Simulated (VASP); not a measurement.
All values below come from LDA (Ceperley-Alder, Perdew-Zunger), VASP's LDA PAW potentials (set 64) (plane waves; VASP).

The input files of a VASP run:

### INCAR
```
! general
SYSTEM =PbO2
PREC   =Accurate
ENCUT  =520
LREAL  =.FALSE.
LASPH  =.TRUE.
ICHARG =11

! electronic loop
EDIFF  =1E-7
NELM   =100
ALGO   =Normal
LMAXMIX=4

! smearing
ISMEAR =0
SIGMA  =0.05

! output
LWAVE  =.FALSE.
LCHARG =.FALSE.
LORBIT =11
```

POSCAR:
```
PbO2
1
    4.9397204302    -0.0000000000     0.0000000000
    0.0000000000     4.9397204302     0.0000000000
    0.0000000000     0.0000000000     3.3962236624
Pb O
2 4
Direct
  1.0000000000   1.0000000000   0.0000000000
  0.5000000000   0.5000000000   0.5000000000
  0.3073039205   0.3073039205   1.0000000000
  0.8073039205   0.1926960795   0.5000000000
  0.1926960795   0.8073039205   0.5000000000
  0.6926960795   0.6926960795   0.0000000000
```

File KPOINTS:
```
k-points along high-symmetry lines
10
Line-mode
Reciprocal
  0.000000   0.000000   0.000000 ! GAMMA
  0.000000   0.500000   0.000000 ! X

  0.000000   0.500000   0.000000 ! X
  0.500000   0.500000   0.000000 ! M

  0.500000   0.500000   0.000000 ! M
  0.000000   0.000000   0.000000 ! GAMMA

  0.000000   0.000000   0.000000 ! GAMMA
  0.000000   0.000000   0.500000 ! Z

  0.000000   0.000000   0.500000 ! Z
  0.000000   0.500000   0.500000 ! R

  0.000000   0.500000   0.500000 ! R
  0.500000   0.500000   0.500000 ! A

  0.500000   0.500000   0.500000 ! A
  0.000000   0.000000   0.500000 ! Z

  0.000000   0.500000   0.000000 ! X
  0.000000   0.500000   0.500000 ! R

  0.500000   0.500000   0.000000 ! M
  0.500000   0.500000   0.500000 ! A
```

POTCAR, in this order: Pb_d O (LDA.64 set). Program: vasp_std. Read from the step before: CHGCAR.

Output

OUTCAR:
```
 ion  position               nearest neighbor table
   1  0.000  0.000  0.000-   3 2.15   6 2.15   5 2.17   4 2.17   4 2.17   5 2.17   2 3.88   2 3.88
                             2 3.88   2 3.88   2 3.88   2 3.88   2 3.88   2 3.88
   2  0.500  0.500  0.500-   4 2.15   5 2.15   3 2.17   6 2.17   3 2.17   6 2.17   1 3.88   1 3.88
                             1 3.88   1 3.88   1 3.88   1 3.88   1 3.88   1 3.88
   3  0.307  0.307  0.000-   1 2.15   2 2.17   2 2.17
   4  0.807  0.193  0.500-   2 2.15   1 2.17   1 2.17
   5  0.193  0.807  0.500-   2 2.15   1 2.17   1 2.17
   6  0.693  0.693  0.000-   1 2.15   2 2.17   2 2.17
  LATTYP: Found a simple tetragonal cell.
 ALAT       =     4.9397204302
 C/A-ratio  =     0.6875335781
 Subroutine PRICEL returns:
 Original cell was already a primitive cell.
 Subroutine GETGRP returns: Found 16 space group operations
The static configuration has the point symmetry D_2h.
 The point group associated with its full space group is D_4h.
The dynamic configuration has the point symmetry D_2h.
 Subroutine INISYM returns: Found 16 space group operations
   k-points           NKPTS =     90   k-points in BZ     NKDIM =     90   number of bands    NBANDS=     31
   number of dos      NEDOS =    301   number of ions     NIONS =      6
   total plane-waves  NPLWV =  44800
   dimension x,y,z NGX =    40 NGY =   40 NGZ =   28
   dimension x,y,z NGXF=    80 NGYF=   80 NGZF=   56
   ions per type =               2   4
...
```

**OSZICAR**
```
       N       E                     dE             d eps       ncg     rms          rms(c)
DAV:   1     0.666137947472E+03    0.66614E+03   -0.26557E+04  5587   0.206E+03
DAV:   2     0.553143792320E+02   -0.61082E+03   -0.59153E+03  6051   0.558E+02
DAV:   3    -0.322293261735E+02   -0.87544E+02   -0.85411E+02  7139   0.227E+02
DAV:   4    -0.362171907068E+02   -0.39879E+01   -0.39686E+01  6640   0.507E+01
DAV:   5    -0.363899992910E+02   -0.17281E+00   -0.17277E+00  7739   0.103E+01
DAV:   6    -0.363950964685E+02   -0.50972E-02   -0.50971E-02  7250   0.164E+00
DAV:   7    -0.363952767139E+02   -0.18025E-03   -0.18024E-03  7952   0.253E-01
DAV:   8    -0.363952785040E+02   -0.17900E-05   -0.17903E-05  7232   0.266E-02
DAV:   9    -0.363952785305E+02   -0.26504E-07   -0.26439E-07  5600   0.373E-03
   1 F= -.36395279E+02 E0= -.36394577E+02  d E =-.140402E-02
```

### OUTCAR
```
 val. band max:        4.1991186656   @ k =   0.0000   0.0000   0.1111

 cond. band min:       4.2359982779   @ k =   0.0000   0.1111   0.0000



 k-point     1 :       0.0000    0.0000    0.0000
  band No.  band energies     occupation
      1     -14.0188      2.00000
      2     -13.9023      2.00000
      3     -12.0633      2.00000
      4     -12.0633      2.00000
      5     -11.3480      2.00000
      6     -11.1137      2.00000
      7     -11.0826      2.00000
      8     -11.0826      2.00000
      9     -10.8811      2.00000
     10     -10.7481      2.00000
     11     -10.7107      2.00000
     12     -10.6877      2.00000
     13     -10.6877      2.00000
     14      -8.4083      2.00000
     15      -3.9874      2.00000
     16       0.6719      2.00000
     17       0.7706      2.00000
     18       0.7706      2.00000
     19       2.0197      2.00000
     20       2.3577      2.00000
     21       2.4824      2.00000
     22       3.5552      2.00000
     23       3.5689      2.00000
     24       3.5689      2.00000
     25       3.5831      2.00000
     26       3.5831      2.00000
     27       4.2857      0.04233
     28       8.5102      0.00000
     29       9.9188      0.00000
     30       9.9188      0.00000
     31      13.6387      0.00000

 k-point     2 :       0.0000    0.0556    0.0000
  band No.  band energies     occupation
      1     -14.0098      2.00000
      2     -13.8967      2.00000
      3     -12.1165      2.00000
      4     -12.0862      2.00000
      5     -11.2909      2.00000
      6     -11.1055      2.00000
      7     -11.0821      2.00000
      8     -11.0821      2.00000
      9     -10.8794      2.00000
     10     -10.7425      2.00000
     11     -10.7117      2.00000
     12     -10.6884      2.00000
     13     -10.6884      2.00000
     14      -8.4199      2.00000
     15      -3.9692      2.00000
     16       0.6634      2.00000
     17       0.6837      2.00000
     18       0.7874      2.00000
...
```

The density is held fixed in this step, so its total energy and stress have no physical meaning. Unless said otherwise, spin-orbit coupling is left out, though it shifts the bands of the heavy elements here.

The compound is PbO2 in the rutile structure. It was relaxed first.

The band edges printed above are taken only over the sampled points of the path. The 0.04 eV between them is less than the smearing width and much less than the highest filled band changes from one point to the next near GAMMA, so it doesn't show a true gap: the bands may cross between the points, which would make PbO2 a semimetal at this level. LDA also tends to make gaps too small.
